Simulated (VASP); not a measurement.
Crystal: BaFeO3.

```
CELL_PARAMETERS angstrom
5.54173 0.00000 0.00000
0.00000 5.54173 0.00000
0.00000 0.00000 4.94284
ATOMIC_POSITIONS crystal
Ba 0.50000 0.50000 0.00000
Ba 0.00000 0.00000 0.00000
Fe 0.50000 0.00000 0.73336
Fe 0.00000 0.50000 0.26664
O 0.25000 0.25000 0.50000
O 0.25000 0.75000 0.50000
O 0.75000 0.25000 0.50000
O 0.75000 0.75000 0.50000
O 0.50000 0.00000 0.17437
O 0.00000 0.50000 0.82563
```

The cell was built by a generator and needn't be a form met in nature.

| Quantity | Value |
| --- | --- |
| Program | VASP 6.6.1 |
| Task | relaxation of cell and atoms |
| Functional | PBE |
| Potentials or basis | VASP PAW PBE potentials, release 64 (Ba_sv, Fe, O) |
| Cutoff | 520 eV |
| k mesh | 3 × 3 × 3 |
| Occupations | gaussian, width 0.15 eV |
| Spin | collinear spin, ferromagnetic start |
| Starting moments | [0.0, 0.0, 3.0, 3.0, 0.0, 0.0, 0.0, 0.0, 0.0, 0.0] μB |

At the start: pressure -5.7 GPa; volume 15.18 Å³/atom.

Task: Where does the relaxation end?

Result: Over 14 steps the energy falls by 1331.0 meV/atom and the volume is 12.50 Å³/atom (-17.6 %); space group P4/nmm (No. 129, to 0.05 Å); moment 7.33 μB per cell.

Step by step:
| step | energy change (eV) | largest force (eV/Å) | pressure (GPa) | volume (Å³) |
| --- | --- | --- | --- | --- |
| 1 | 0.0000 | 4.8613 | -5.70 | 151.80 |
| 2 | -6.7365 | 4.1167 | -6.15 | 139.06 |
| 3 | -8.7645 | 11.8723 | 16.90 | 123.59 |
| 4 | -9.2496 | 7.1505 | 4.25 | 129.12 |
| 5 | -9.3011 | 8.3896 | 7.55 | 127.32 |
| 6 | -11.6899 | 2.2362 | 2.17 | 127.15 |
| 7 | -11.8902 | 2.0465 | 2.09 | 127.03 |
| 8 | -11.8938 | 2.2487 | 2.33 | 127.01 |
| 9 | -12.5024 | 1.4338 | -1.32 | 128.68 |
| 10 | -13.1140 | 0.2074 | -6.87 | 132.67 |
| 11 | -13.3073 | 0.1384 | 0.13 | 125.21 |
| 12 | -13.3077 | 0.1037 | -0.53 | 125.54 |
| 13 | -13.3077 | 0.1214 | -1.03 | 125.40 |
| 14 | -13.3098 | 0.0510 | 0.39 | 125.04 |

Final structure:
```xyz
10
Lattice="5.6167 0.0000 0.0000 0.0000 5.6167 0.0000 0.0000 0.0000 3.9637" Properties=species:S:1:pos:R:3 pbc="T T T"
Ba    2.8083    2.8083    0.0000
Ba    0.0000    5.6167    0.0000
Fe    2.8083    0.0000    2.0085
Fe    0.0000    2.8083    1.9552
O     1.4042    1.4042    1.9819
O     1.4042    4.2125    1.9819
O     4.2125    1.4042    1.9819
O     4.2125    4.2125    1.9819
O     2.8083    0.0000    3.9359
O     0.0000    2.8083    0.0278
```

Caveat: the k mesh is coarse (spacing up to 0.42 Å⁻¹), so the values aren't converged; the volume moved by over 15 % at a fixed basis, so the end points are rough; only a ferromagnetic start was run, and an antiferromagnetic order may lie lower in energy.

The PBE cell relaxation behind this (10 atoms in its input) took 4 min of wall time on 2 MPI ranks of Intel Xeon Platinum 8488C (Sapphire Rapids). Launch command: `mpirun -np 2 vasp_std > vasp.out`. The host was shared with other jobs, which can slow a run.
